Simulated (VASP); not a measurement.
The input files of a VASP run:

### KPOINTS
```
Automatic mesh
0
Gamma
5 5 5
0 0 0
```

POSCAR:
```
CsI
1
    4.6614000000     0.0000000000     0.0000000000
    0.0000000000     4.6614000000     0.0000000000
    0.0000000000     0.0000000000     4.6614000000
Cs I
1 1
Direct
  0.0257433389   0.0107263912   0.0000000000
  0.5000000000   0.5000000000   0.5000000000
```

**INCAR**
```
SYSTEM = CsI
PREC = Accurate
ENCUT = 400
EDIFF = 1E-3
NELM = 100
ALGO = Normal
LREAL = .FALSE.
LASPH = .TRUE.
ISMEAR = 0
SIGMA = 0.05
GGA = PE
LMAXMIX = 4
LWAVE = .FALSE.
LCHARG = .FALSE.
ISIF = 3
IBRION = 2
NSW = 40
EDIFFG = -0.001
```

POTCAR, in this order: Cs_sv I (PBE.64 set). Program: vasp_std.

Question: Does this input run properly? What does VASP do?

Answer: There is a fault: EDIFF is too loose for the force threshold. The run did not converge; its last values are not results. Against the sound run, the energy per atom (σ→0) is nearly the same; the pressure drops by 0.03 GPa; the largest force rises by 0.005 eV/Å; the band gap hardly moves.

File standard output:
```
...
 step:   2.6994(harm=  2.6994)  dis= 0.00075  next Energy=    -5.448200 (dE=-0.586E-02)
 bond charge predicted
       N       E                     dE             d eps       ncg     rms          rms(c)
DAV:   1    -0.544849362315E+01   -0.54229E-02   -0.10376E-01   940   0.185E+00    0.341E-01
DAV:   2    -0.544365577192E+01    0.48379E-02   -0.64568E-03   960   0.463E-01    0.147E-01
DAV:   3    -0.544227110824E+01    0.13847E-02   -0.43783E-03   948   0.361E-01    0.936E-02
DAV:   4    -0.544226281011E+01    0.82981E-05   -0.43620E-05   648   0.492E-02
  34 F= -.54422628E+01 E0= -.54422628E+01  d E =0.775330E-04
 curvature:  -0.91 expect dE=-0.323E-04 dE for cont linesearch -0.468E-05
 ZBRENT: interpolating
 opt :   2.6414  next Energy=    -5.442264 (dE= 0.765E-04)
 bond charge predicted
       N       E                     dE             d eps       ncg     rms          rms(c)
DAV:   1    -0.544226843408E+01    0.26742E-05   -0.23831E-04   832   0.921E-02    0.153E-02
DAV:   2    -0.544226172943E+01    0.67046E-05   -0.99991E-06   468   0.204E-02
  35 F= -.54422617E+01 E0= -.54422617E+01  d E =0.786137E-04
 curvature:  -0.20 expect dE=-0.859E-04 dE for cont linesearch -0.754E-04
 ZBRENT: bisectioning
 opt :   1.6581  next Energy=    -5.444800 (dE=-0.246E-02)
 bond charge predicted
       N       E                     dE             d eps       ncg     rms          rms(c)
DAV:   1    -0.544382904388E+01   -0.15606E-02   -0.26971E-02   940   0.941E-01    0.170E-01
DAV:   2    -0.544269430784E+01    0.11347E-02   -0.15422E-03   960   0.227E-01    0.729E-02
DAV:   3    -0.544237649631E+01    0.31781E-03   -0.10211E-03   944   0.174E-01
  36 F= -.54423765E+01 E0= -.54423765E+01  d E =-.361532E-04
 curvature:  -6.76 expect dE=-0.466E-03 dE for cont linesearch -0.356E-03
 ZBRENT: interpolating
 opt :   1.1712  next Energy=    -5.442409 (dE=-0.687E-04)
 bond charge predicted
       N       E                     dE             d eps       ncg     rms          rms(c)
DAV:   1    -0.544278253980E+01   -0.88232E-04   -0.68792E-03   936   0.474E-01    0.773E-02
DAV:   2    -0.544248198118E+01    0.30056E-03   -0.37848E-04   956   0.113E-01
  37 F= -.54424820E+01 E0= -.54424820E+01  d E =-.141638E-03
 curvature:  -0.62 expect dE=-0.217E-02 dE for cont linesearch -0.204E-02
 ZBRENT: bisectioning
 opt :   0.9230  next Energy=    -5.442756 (dE=-0.415E-03)
 bond charge predicted
       N       E                     dE             d eps       ncg     rms          rms(c)
DAV:   1    -0.544249253197E+01    0.29001E-03   -0.67612E-04   860   0.155E-01    0.389E-02
DAV:   2    -0.544241668188E+01    0.75850E-04   -0.81756E-05   468   0.519E-02
  38 F= -.54424167E+01 E0= -.54424167E+01  d E =-.763387E-04
 curvature:  -0.08 expect dE=-0.747E-04 dE for cont linesearch -0.678E-04
 ZBRENT: bisectioning
 opt :   0.7989  next Energy=    -5.442458 (dE=-0.118E-03)
 bond charge predicted
       N       E                     dE             d eps       ncg     rms          rms(c)
DAV:   1    -0.544241530663E+01    0.77225E-04   -0.14096E-04   468   0.710E-02    0.225E-02
DAV:   2    -0.544239896616E+01    0.16340E-04   -0.17736E-05   468   0.278E-02
  39 F= -.54423990E+01 E0= -.54423990E+01  d E =-.586230E-04
 curvature:  -0.05 expect dE=-0.117E-04 dE for cont linesearch -0.970E-05
 ZBRENT: bisectioning
 opt :   0.7369  next Energy=    -5.442409 (dE=-0.685E-04)
 bond charge predicted
       N       E                     dE             d eps       ncg     rms          rms(c)
DAV:   1    -0.544239622621E+01    0.19080E-04   -0.26028E-05   468   0.328E-02    0.960E-03
DAV:   2    -0.544239325815E+01    0.29681E-05   -0.35822E-06   468   0.129E-02
  40 F= -.54423933E+01 E0= -.54423933E+01  d E =-.529150E-04
 curvature:  -0.05 expect dE=-0.215E-05 dE for cont linesearch -0.108E-05
 ZBRENT: interpolating
 opt :   0.7103  next Energy=    -5.442394 (dE=-0.540E-04)
```

File OUTCAR:
```
------------------------ aborting loop because EDIFF is reached ----------------------------------------
  FORCE on cell =-STRESS in cart. coord.  units (eV):
  Direction    XX          YY          ZZ          XY          YZ          ZX
  --------------------------------------------------------------------------------------
  Total       -0.0185880     -0.0212727     -0.0214348     -0.0127385      0.0000000      0.0000000
  in kB       -0.2927650     -0.3350496     -0.3376034     -0.2006342      0.0000000      0.0000000
  external PRESSURE =      -0.3218060 kB  Pullay stress =       0.0000000 kB
  volume of cell :      101.72
      direct lattice vectors                 reciprocal lattice vectors
     4.667299587  0.012790034  0.000000000     0.214258266 -0.000587516  0.000000000
     0.012801739  4.668600111  0.000000000    -0.000586979  0.214198580  0.000000000
     0.000000000  0.000000000  4.668466134     0.000000000  0.000000000  0.214203118
 POSITION                                       TOTAL-FORCE (eV/Angst)
 -----------------------------------------------------------------------------------
      0.05515      0.02309      0.00000         0.005520      0.002022      0.000000
      2.40519      2.36801      2.33423        -0.005520     -0.002022      0.000000
 -----------------------------------------------------------------------------------
    total drift:                                0.000188      0.000167      0.000000
  FREE ENERGIE OF THE ION-ELECTRON SYSTEM (eV)
  ---------------------------------------------------
  free  energy   TOTEN  =        -5.4423932582 eV

  energy  without entropy=       -5.4423932582  energy(sigma->0) =       -5.44239326
```
(Selected blocks of OUTCAR.)

To mend it, set EDIFF = 1E-7.

The mended run (PBE GGA, plane waves, VASP's PBE PAW potentials (set 64)) converges, and its OSZICAR ends with
```
  16 F= -.54424651E+01 E0= -.54424651E+01  d E =-.103708E-05
```

The compound is CsI in the CsCl type structure. In the starting cell atoms are displaced from their ideal sites.
